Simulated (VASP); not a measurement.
A convergence study with VASP on La$_{2}$O$_{3}$ (space group no. 164 when undisturbed): a few settings are varied, all else stays as given below, so the limit is that of these other settings. One atom is moved off its site, so that forces are finite.

```xyz
5
Lattice="1.9799 -3.4292 0.0000 1.9799 3.4292 0.0000 0.0000 0.0000 6.1607" Properties=species:S:1:pos:R:3 pbc="T T T"
La     1.9799     1.1431     1.5717
La     1.9799    -1.1431     4.6390
O      0.0000     0.0000     0.0000
O      1.9799     1.1431     3.9859
O      1.9799    -1.1431     2.1747
```

Level of theory: PBE GGA, VASP's PBE PAW potentials (set 64) (plane waves; VASP). The last row used: 400 eV cut-off, 7×7×4 Γ-centred mesh, Fermi-Dirac smearing of 0.020 eV, potentials La O. E is the energy extrapolated to zero smearing, not the free energy.

| setting | E (eV/atom) | pressure (GPa) | largest force (eV/Å) | irreducible k-points |
|---|---|---|---|---|
| SIGMA = 0.5 | (withheld) | (withheld) | (withheld) | 28 |
| SIGMA = 0.2 | -8.3722 | -3.95 | 0.556 | 28 |
| SIGMA = 0.1 | -8.3722 | -3.95 | 0.556 | 28 |
| SIGMA = 0.02 | -8.3722 | -3.95 | 0.556 | 28 |

Task: Complete the blanks.

Result: 
- SIGMA = 0.5, E (eV/atom): -8.3515
- SIGMA = 0.5, pressure (GPa): -3.61
- SIGMA = 0.5, largest force (eV/Å): 0.530

The structure is a typed La2O3 crystal (space group no. 164). The cell was not relaxed at this level, it is distorted from the ideal structure.
